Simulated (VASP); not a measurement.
All values below come from PBE GGA, VASP's PBE PAW potentials (set 64) (plane waves; VASP 6.6.1).

The input files of a VASP run:

### INCAR
```
SYSTEM  =  Ag, (111) planes slid
PREC  =  Normal; ENCUT  =  400; LREAL  =  Auto
LASPH  =  .True.; SYMPREC  =  1E-4
EDIFF  =  1E-5; NELM  =  100; NELMIN  =  4
ALGO  =  Normal; LMAXMIX  =  4
ISMEAR  =  1; SIGMA  =  0.1
GGA  =  PE
IBRION  =  2; NSW  =  0; ISIF  =  2
EDIFFG  =  -0.03
LWAVE  =  .True.; LCHARG  =  .False.
```

**KPOINTS**
```
Automatic mesh
0
Gamma
14 14 2
0 0 0
```

**POSCAR**
```
Ag, (111) planes slid
1
    2.8920670000     0.0000000000     0.0000000000
   -1.4460330000     2.5046030000     0.0000000000
    1.0845250000     0.6261510000    21.2522630000
Ag
9
Direct
 -0.0000500000  -0.0000250000   0.0001000000
  0.6110610000   0.3055310000   0.1112110000
  0.2221720000   0.6110860000   0.2223220000
  0.8332830000  -0.0833580000   0.3334330000
  0.4443940000   0.2221970000   0.4445440000
  0.0555060000   0.5277530000   0.5556560000
  0.6666170000  -0.1666920000   0.6667670000
  0.2777280000   0.1388640000   0.7778780000
 -0.1111610000   0.4444190000   0.8889890000
```

POTCAR, in this order: Ag (PBE.64 set). Program: vasp_std.

The resulting files:

### OUTCAR
```
 ion  position               nearest neighbor table
   1  1.000  1.000  0.000-   9 2.80   9 2.80   2 2.89   2 2.89   2 2.89   9 3.15
   2  0.611  0.306  0.111-   1 2.89   3 2.89   1 2.89   3 2.89   3 2.89   1 2.89
   3  0.222  0.611  0.222-   4 2.89   2 2.89   4 2.89   2 2.89   2 2.89   4 2.89
   4  0.833  0.917  0.333-   3 2.89   5 2.89   3 2.89   5 2.89   5 2.89   3 2.89
   5  0.444  0.222  0.445-   4 2.89   4 2.89   4 2.89   6 2.89   6 2.89   6 2.89
   6  0.056  0.528  0.556-   7 2.89   7 2.89   7 2.89   5 2.89   5 2.89   5 2.89
   7  0.667  0.833  0.667-   8 2.89   6 2.89   8 2.89   6 2.89   6 2.89   8 2.89
   8  0.278  0.139  0.778-   7 2.89   9 2.89   7 2.89   9 2.89   9 2.89   7 2.89
   9  0.889  0.444  0.889-   1 2.80   1 2.80   8 2.89   8 2.89   8 2.89   1 3.15
  LATTYP: Found a base centered monoclinic cell.
 ALAT       =     5.0092071702
 B/A-ratio  =     0.5773501127
 C/A-ratio  =     4.2499993711
 COS(beta)  =    -0.0588235338
 Subroutine PRICEL returns:
 Original cell was already a primitive cell.
 Subroutine GETGRP returns: Found  4 space group operations
The static configuration has the point symmetry C_1h.
 The point group associated with its full space group is C_2h.
The dynamic configuration has the point symmetry C_1h.
 Subroutine INISYM returns: Found  4 space group operations
 Subroutine IBZKPT returns following result:
 Found    114 irreducible k-points:

 Following reciprocal coordinates:
            Coordinates               Weight
  0.000000  0.000000  0.000000      1.000000
  0.071429  0.000000  0.000000      2.000000
  0.142857  0.000000  0.000000      2.000000
  0.214286  0.000000 -0.000000      2.000000
  0.285714  0.000000  0.000000      2.000000
  0.357143  0.000000  0.000000      2.000000
  0.428571  0.000000 -0.000000      2.000000
  0.500000  0.000000  0.000000      1.000000
  0.000000  0.071429 -0.000000      4.000000
  0.071429  0.071429  0.000000      4.000000
  0.142857  0.071429 -0.000000      4.000000
  0.214286  0.071429 -0.000000      4.000000
  0.285714  0.071429 -0.000000      4.000000
...
```

File OSZICAR:
```
       N       E                     dE             d eps       ncg     rms          rms(c)
DAV:   1     0.618529742301E+03    0.61853E+03   -0.43670E+04 13668   0.135E+03
DAV:   2    -0.892017263685E+01   -0.62745E+03   -0.59770E+03 13709   0.339E+02
DAV:   3    -0.264929064658E+02   -0.17573E+02   -0.17325E+02 14744   0.612E+01
DAV:   4    -0.266248009852E+02   -0.13189E+00   -0.13169E+00 14405   0.502E+00
DAV:   5    -0.266258748217E+02   -0.10738E-02   -0.10737E-02 14517   0.488E-01    0.156E+01
DAV:   6    -0.244375912694E+02    0.21883E+01   -0.76812E+00 14013   0.160E+01    0.101E+01
DAV:   7    -0.243739561984E+02    0.63635E-01   -0.25481E-01 14605   0.450E+00    0.525E+00
DAV:   8    -0.247781673601E+02   -0.40421E+00   -0.34735E+00 15540   0.212E+01    0.261E+00
DAV:   9    -0.243372551633E+02    0.44091E+00   -0.20545E+00 16885   0.146E+01    0.235E-01
DAV:  10    -0.243398520683E+02   -0.25969E-02   -0.28652E-02 14272   0.875E-01    0.131E-01
DAV:  11    -0.243398427795E+02    0.92888E-05   -0.36525E-04 14213   0.136E-01    0.807E-02
DAV:  12    -0.243398647017E+02   -0.21922E-04   -0.43401E-04 14804   0.168E-01    0.271E-02
DAV:  13    -0.243398554951E+02    0.92066E-05   -0.42161E-05 11272   0.466E-02
   1 F= -.24339855E+02 E0= -.24340090E+02  d E =0.702368E-03
```

File OUTCAR:
```
------------------------ aborting loop because EDIFF is reached ----------------------------------------
  FORCE on cell =-STRESS in cart. coord.  units (eV):
  Direction    XX          YY          ZZ          XY          YZ          ZX
  --------------------------------------------------------------------------------------
  Total        3.7838477      4.0748187      3.4697154     -0.2519887      0.1480695      0.2564675
  in kB       39.3814586     42.4098215     36.1120385     -2.6226437      1.5410746      2.6692581
  external PRESSURE =      39.3011062 kB  Pullay stress =       0.0000000 kB
  volume of cell :      153.94
      direct lattice vectors                 reciprocal lattice vectors
     2.892067000  0.000000000  0.000000000     0.345773455  0.199632368 -0.023526905
    -1.446033000  2.504603000  0.000000000     0.000000000  0.399264874 -0.011763458
     1.084525000  0.626151000 21.252263000     0.000000000  0.000000000  0.047053813
 POSITION                                       TOTAL-FORCE (eV/Angst)
 -----------------------------------------------------------------------------------
      1.44603      2.50460      0.00213         0.074320      0.042908      0.144922
      1.44603      0.83487      2.36349         0.007037      0.004063      0.017993
     -0.00000      1.66973      4.72485        -0.001677     -0.000968      0.000446
      1.44603      2.50460      7.08621        -0.000342     -0.000197     -0.000504
      1.44603      0.83487      9.44757         0.000000     -0.000000      0.000000
      0.00000      1.66974     11.80895         0.000342      0.000197      0.000504
      1.44604      2.50460     14.17031         0.001677      0.000968     -0.000446
      1.44603      0.83487     16.53167        -0.007037     -0.004063     -0.017993
      2.89207      1.66973     18.89303        -0.074320     -0.042908     -0.144922
 -----------------------------------------------------------------------------------
    total drift:                                0.000936      0.000531      0.001720
  FREE ENERGIE OF THE ION-ELECTRON SYSTEM (eV)
  ---------------------------------------------------
  free  energy   TOTEN  =       -24.3398554951 eV

  energy  without entropy=      -24.3405578628  energy(sigma->0) =      -24.34008962
```
(Selected blocks of OUTCAR.)

The cell is a supercell, built from Ag (fcc).
